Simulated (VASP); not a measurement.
# LaSb (F-43m) in VASP: notebook

LaSb is run at these levels: PBEsol, HSE06; tasks: single point.

Everything below comes from runs of VASP 6.6.1. Logs are shortened: lines on timing, memory, paths and dates and some standing lists are left out, and cuts for length are marked.

## (1) The cell of the first run

Symmetry: F-43m, No. 216, cubic system. Conventional cell: a = 7.274 Å, b = 7.274 Å, c = 7.274 Å, α = 90.00°, β = 90.00°, γ = 90.00°. La (site symmetry -43m) has 4 Sb at 3.15 Å within 4.1 Å. Sb (site symmetry -43m) has 4 La at 3.15 Å within 4.1 Å.

## (2) Single point, PBEsol

Input file INCAR:

```
SYSTEM = LaSb
ALGO = Normal
EDIFF = 1E-6
ENCUT = 520
GGA = PS
ISIF = 2
ISMEAR = 0
LASPH = .TRUE.
LCHARG = .FALSE.
LREAL = .FALSE.
LWAVE = .FALSE.
NBANDS = 15
NELM = 60
PREC = Accurate
SIGMA = 0.01
```

Input file KPOINTS:

```
k-points
0
G
  4 4 4
  0 0 0
```

Input file POSCAR:

```
LaSb
1.0
    0.0000000000      3.6369725289      3.6369725289
    3.6369725289      0.0000000000      3.6369725289
    3.6369725289      3.6369725289      0.0000000000
La Sb
1 1
Direct
    0.0000000000      0.0000000000      0.0000000000
    0.2500000000      0.2500000000      0.2500000000
```

Potentials or basis: VASP PAW PBE potentials, release 64 (La, Sb).

The run is started by

```bash
$ cat potpaw_PBE.64/La/POTCAR potpaw_PBE.64/Sb/POTCAR > POTCAR
$ mpirun -np 1 vasp_std > vasp.out
```

OUTCAR:

```text
SYSTEM = LaSb
   EDIFF = 1E-6
   ENCUT = 520
   GGA = PS
   ISIF = 2
   ISMEAR = 0
   LASPH = .TRUE.
   LREAL = .FALSE.
   NELM = 60
   PREC = Accurate

 ion  position               nearest neighbor table
   1  0.000  0.000  0.000-   2 3.15   2 3.15   2 3.15   2 3.15
   2  0.250  0.250  0.250-   1 3.15   1 3.15   1 3.15   1 3.15

  LATTYP: Found a face centered cubic cell.
 ALAT       =     7.2739450578

  Lattice vectors:

 A1 = (   0.0000000000,   3.6369725289,   3.6369725289)
 A2 = (   3.6369725289,   0.0000000000,   3.6369725289)
 A3 = (   3.6369725289,   3.6369725289,   0.0000000000)

Analysis of symmetry for initial positions (statically):
=====================================================================
 Subroutine PRICEL returns:
 Original cell was already a primitive cell.

 Routine SETGRP: Setting up the symmetry group for a
 face centered cubic supercell.

 Subroutine GETGRP returns: Found 24 space group operations
 (whereof 24 operations were pure point group operations)
 out of a pool of 48 trial point group operations.

The static configuration has the point symmetry T_d .

Analysis of symmetry for dynamics (positions and initial velocities):
=====================================================================
 Subroutine PRICEL returns:
 Original cell was already a primitive cell.

 Routine SETGRP: Setting up the symmetry group for a
 face centered cubic supercell.

 Subroutine GETGRP returns: Found 24 space group operations
 (whereof 24 operations were pure point group operations)
 out of a pool of 48 trial point group operations.

The dynamic configuration has the point symmetry T_d .

 Subroutine INISYM returns: Found 24 space group operations
 (whereof 24 operations are pure point group operations),
 and found     1 'primitive' translations

----------------------------------------------------------------------------------------

                                     Primitive cell

  volume of cell :      96.2166

  direct lattice vectors                    reciprocal lattice vectors
     0.000000000  3.636972529  3.636972529    -0.137476980  0.137476980  0.137476980
     3.636972529  0.000000000  3.636972529     0.137476980 -0.137476980  0.137476980
     3.636972529  3.636972529  0.000000000     0.137476980  0.137476980 -0.137476980

  length of vectors
     5.143455876  5.143455876  5.143455876     0.238117114  0.238117114  0.238117114

  position of ions in fractional coordinates (direct lattice)
     0.000000000  0.000000000  0.000000000
     0.250000000  0.250000000  0.250000000

  ion indices of the primitive-cell ions
   primitive index   ion index
                 1           1
                 2           2

----------------------------------------------------------------------------------------

 KPOINTS: k-points

Automatic generation of k-mesh.
 Grid dimensions read from file:
 generate k-points for:    4    4    4

 Generating k-lattice:

  Cartesian coordinates                     Fractional coordinates (reciprocal lattice)
    -0.034369245  0.034369245  0.034369245     0.250000000  0.000000000  0.000000000
     0.034369245 -0.034369245  0.034369245     0.000000000  0.250000000  0.000000000
     0.034369245  0.034369245 -0.034369245     0.000000000  0.000000000  0.250000000

  Length of vectors
     0.059529279  0.059529279  0.059529279

  Shift w.r.t. Gamma in fractional coordinates (k-lattice)
     0.000000000  0.000000000  0.000000000

 Subroutine IBZKPT returns following result:
 ===========================================

 Found      8 irreducible k-points:

 Following reciprocal coordinates:
            Coordinates               Weight
  0.000000  0.000000  0.000000      1.000000
  0.250000  0.000000  0.000000      8.000000
  0.500000  0.000000  0.000000      4.000000
  0.250000  0.250000  0.000000      6.000000
  0.500000  0.250000  0.000000     24.000000
 -0.250000  0.250000  0.000000     12.000000
  0.500000  0.500000  0.000000      3.000000
 -0.250000  0.500000  0.250000      6.000000
   k-points           NKPTS =      8   k-points in BZ     NKDIM =      8   number of bands    NBANDS=     15
   number of dos      NEDOS =    301   number of ions     NIONS =      2
   total plane-waves  NPLWV =  64000
   dimension x,y,z NGX =    40 NGY =   40 NGZ =   40
   dimension x,y,z NGXF=    80 NGYF=   80 NGZF=   80
   ions per type =               1   1
   NGX,Y,Z   is equivalent  to a cutoff of  12.93, 12.93, 12.93 a.u.
   NGXF,Y,Z  is equivalent  to a cutoff of  25.86, 25.86, 25.86 a.u.
 SYSTEM =  LaSb
   PREC   = accura    normal or accurate (medium, high low for compatibility)
   ISTART =      0    job   : 0-new  1-cont  2-samecut
   ICHARG =      2    charge: 1-file 2-atom 10-const
   ISPIN  =      1    spin polarized calculation?
   LNONCOLLINEAR =      F non collinear calculations
   LSORBIT =      F    spin-orbit coupling
   LASPH  =      T    aspherical Exc in radial PAW
   ENCUT  =  520.0 eV  38.22 Ry    6.18 a.u.   9.56  9.56  9.56*2*pi/ulx,y,z
   NELM   =     60;   NELMIN=  2; NELMDL= -5     # of ELM steps
   EDIFF  = 0.1E-05   stopping-criterion for ELM
   LREAL  =      F    real-space projection
   EDIFFG = 0.1E-04   stopping-criterion for IOM
   NSW    =      0    number of steps for IOM
   IBRION =     -1    ionic relax: 0-MD 1-quasi-New 2-CG
   NFREE  =      0    steps in history (QN), initial steepest desc. (CG)
   ISIF   =      2    stress and relaxation
   ISYM   =      2    0-nonsym 1-usesym 2-fastsym
   POTIM  = 0.5000    time-step for ionic-motion
   TEBEG  =    0.0;   TEEND  =   0.0 temperature during run
   PSTRESS=    0.0 pullay stress
   NELECT =      16.0000    total number of electrons
   NUPDOWN=      -1.0000    fix difference up-down
   EMIN   =  10.00;   EMAX   =-10.00  energy-range for DOS
   EFERMI =   0.00;   METHOD = LEGACY
   ISMEAR =     0;   SIGMA  =   0.01  broadening in eV -4-tet -1-fermi 0-gaus
   EFERMI_NEDOS =   21; number of points for ismear=-14 and -15
   IALGO  =     38    algorithm
   IMIX   =      4    mixing-type and parameters
     AMIX     =   0.40;   BMIX     =  1.00
     AMIX_MAG =   1.60;   BMIX_MAG =  1.00
  volume/ion in A,a.u.               =      48.11       324.65
  Fermi-wavevector in a.u.,A,eV,Ry     =   0.900253  1.701232 11.026928  0.810456
  Thomas-Fermi vector in A             =   2.023188
   LORBIT       =      0    0 simple, 1 ext, 2 COOP (PROOUT), +10 PAW based schemes
   GGA     = PS    functional components
   LHFCALC =     F    Hartree Fock is set to
   AEXX    =    0.0000 exact exchange contribution
   IVDW    =     0    specifies the selected vdW correction
   LEPSILON=     F    determine dielectric tensor
   LRPA    =     F    only Hartree local field effects (RPA)
 non-spin polarized calculation
 Gauss-broadening in eV      SIGMA  =   0.01
  energy-cutoff  :      520.00
  volume of cell :       96.22
 maximum number of plane-waves:      2637
 NGX is ok and might be reduce to    40
   NGX = 19   NGY = 19   NGZ = 19

 number of electron      16.0000001 magnetization

 Free energy of the ion-electron system (eV)
  ---------------------------------------------------
  ext. energy  EPLUGINS =         0.00000000
  ---------------------------------------------------
  free energy    TOTEN  =       -11.11640282 eV

  energy without entropy =      -11.11640282  energy(sigma->0) =      -11.11640282

 E-fermi :   3.2709     XC(G=0):  -7.8894

 val. band max:        3.2082656867   @ k =  -0.2500   0.5000   0.2500
 cond. band min:       4.4458570392   @ k =  -0.2500   0.5000   0.2500
 fundamental gap:      1.2375913525
 Fermi energy:         3.2708686879

 k-point     1 :       0.0000    0.0000    0.0000
  band No.  band energies     occupation
      1     -29.3241      2.00000
      2     -12.9701      2.00000
      3     -12.9701      2.00000
      4     -12.9701      2.00000
      5      -4.6063      2.00000
      6       2.2853      2.00000
      7       2.2853      2.00000
      8       2.2853      2.00000
      9       4.7803      0.00000
     10       5.4310      0.00000
     11       5.4310      0.00000
     12       5.4310      0.00000
     13       5.5162      0.00000
     14       5.5162      0.00000
     15       5.5162      0.00000

 k-point     2 :       0.2500    0.0000    0.0000
  band No.  band energies     occupation
      1     -29.3218      2.00000
      2     -13.0322      2.00000
      3     -12.9780      2.00000
      4     -12.9780      2.00000
      5      -4.3837      2.00000
      6       1.9533      2.00000
      7       2.4540      2.00000
      8       2.4540      2.00000
      9       5.1904      0.00000
     10       5.3224      0.00000
     11       5.3224      0.00000
     12       5.4100      0.00000
     13       5.4892      0.00000
     14       5.4892      0.00000
     15       5.5185      0.00000

 k-point     3 :       0.5000    0.0000    0.0000
  band No.  band energies     occupation
      1     -29.3196      2.00000
      2     -13.0925      2.00000
      3     -12.9858      2.00000
      4     -12.9858      2.00000
      5      -4.1670      2.00000
      6       1.9677      2.00000
      7       2.5910      2.00000
      8       2.5910      2.00000
      9       5.2438      0.00000
     10       5.3232      0.00000
     11       5.3414      0.00000
     12       5.3414      0.00000
     13       5.4946      0.00000
     14       5.4946      0.00000
     15       5.5207      0.00000
[... 55 lines left out ...]
 k-point     7 :       0.5000    0.5000    0.0000
  band No.  band energies     occupation
      1     -29.3180      2.00000
      2     -13.0985      2.00000
      3     -13.0078      2.00000
      4     -13.0078      2.00000
      5      -4.0151      2.00000
      6       1.4973      2.00000
      7       3.1877      2.00000
      8       3.1877      2.00000
      9       4.5114      0.00000
     10       5.2986      0.00000
     11       5.3889      0.00000
     12       5.4326      0.00000
     13       5.4326      0.00000
     14       5.5306      0.00000
     15       5.5775      0.00000

 k-point     8 :      -0.2500    0.5000    0.2500
  band No.  band energies     occupation
      1     -29.3180      2.00000
      2     -13.0833      2.00000
      3     -13.0234      2.00000
      4     -13.0083      2.00000
      5      -4.0149      2.00000
      6       2.1725      2.00000
      7       2.2462      2.00000
      8       3.2083      2.00000
      9       4.4459      0.00000
     10       5.2967      0.00000
     11       5.3708      0.00000
     12       5.4233      0.00000
     13       5.4627      0.00000
     14       5.5106      0.00000
     15       5.5897      0.00000

------------------------ aborting loop because EDIFF is reached ----------------------------------------

  FORCE on cell =-STRESS in cart. coord.  units (eV):
  Direction    XX          YY          ZZ          XY          YZ          ZX
  --------------------------------------------------------------------------------------
  -------------------------------------------------------------------------------------
  Total       -0.7573604     -0.7573604     -0.7573604      0.0000000      0.0000000      0.0000000
  in kB      -12.6113950    -12.6113950    -12.6113950      0.0000000      0.0000000      0.0000000
  external PRESSURE =     -12.6113950 kB  Pullay stress =       0.0000000 kB

 VOLUME and BASIS-vectors are now :
 -----------------------------------------------------------------------------
  energy-cutoff  :      520.00
  volume of cell :       96.22
      direct lattice vectors                 reciprocal lattice vectors
     0.000000000  3.636972529  3.636972529    -0.137476980  0.137476980  0.137476980
     3.636972529  0.000000000  3.636972529     0.137476980 -0.137476980  0.137476980
     3.636972529  3.636972529  0.000000000     0.137476980  0.137476980 -0.137476980

 POSITION                                       TOTAL-FORCE (eV/Angst)
 -----------------------------------------------------------------------------------
      0.00000      0.00000      0.00000         0.000000     -0.000000     -0.000000
      1.81849      1.81849      1.81849        -0.000000      0.000000      0.000000
 -----------------------------------------------------------------------------------
    total drift:                               -0.000000     -0.000000     -0.000000

  FREE ENERGIE OF THE ION-ELECTRON SYSTEM (eV)
  ---------------------------------------------------
  free  energy   TOTEN  =       -11.1164028198 eV

  energy  without entropy=      -11.1164028198  energy(sigma->0) =      -11.11640282
```

Run time: 38 s. Hardware: 1 thread of AMD EPYC 7R43 (Zen 3), shared host; peak memory 0.2 GiB.

Results:

| Property | Result |
| --- | --- |
| Free energy | -11.1164 eV |
| Pressure | -1.3 GPa |
| Band gap on the k mesh | 1.24 eV |

Caveat: the structure was generated, so it needn't be the stable form of LaSb; the PAW data sets were made with another functional, which shifts forces and pressure a little; spin-orbit coupling is left out, which moves the levels of the heavy elements.

## (3) Single point, HSE06

POSCAR is that of step 2.

Input file INCAR.step1:

```
PREC = Accurate
ENCUT = 520
EDIFF = 1E-5
ISMEAR = 0
SIGMA = 0.01
LREAL = False
LASPH = True
NELM = 80
ALGO = Normal
ISIF = 2
LWAVE = True
LCHARG = False
GGA = PE
NBANDS = 15
```

Input file INCAR.step2:

```
PREC = Accurate
ENCUT = 520
EDIFF = 1E-7
ISMEAR = 0
SIGMA = 0.01
LREAL = False
LASPH = True
NELM = 80
ALGO = Normal
ISIF = 2
LWAVE = False
LCHARG = False
GGA = PE
LHFCALC = True
HFSCREEN = 0.2079
PRECFOCK = Normal
ISTART = 1
NBANDS = 15
```

Input file KPOINTS:

```
regular mesh
0
Gamma
  4 4 4
```

Potentials or basis: VASP PAW PBE potentials, release 64 (La, Sb).

The run is started by

```bash
$ cat potpaw_PBE.64/La/POTCAR potpaw_PBE.64/Sb/POTCAR > POTCAR
$ cp INCAR.step1 INCAR
$ mpirun -np 1 vasp_std > vasp.out
$ cp INCAR.step2 INCAR
$ mpirun -np 1 vasp_std > vasp.out
```

It took 27 min on 1 thread of AMD EPYC 7R43 (Zen 3), shared host; peak memory 0.31 GiB.

It converged, with:

```yaml
Free_energy: -12.0260 eV
Pressure: -0.4 GPa
Band_gap_on_the_k_mesh: 1.87 eV
```

Levels at points of the mesh, in eV from the valence-band top:
```
           k point  band 6  band 7  band 8  band 9  band 10  band 11
(0.00, 0.00, 0.00)   -0.99   -0.99   -0.99    2.71     3.25     3.25
(0.50, 0.00, 0.00)   -1.31   -0.63   -0.63    3.30     3.53     3.53
(0.50, 0.50, 0.00)   -1.79   -0.02   -0.02    1.95     3.38     3.98
```

Caveat: the structure was generated, so it needn't be the stable form of LaSb; the PAW data sets were made with another functional, which shifts forces and pressure a little; spin-orbit coupling is left out, which moves the levels of the heavy elements.
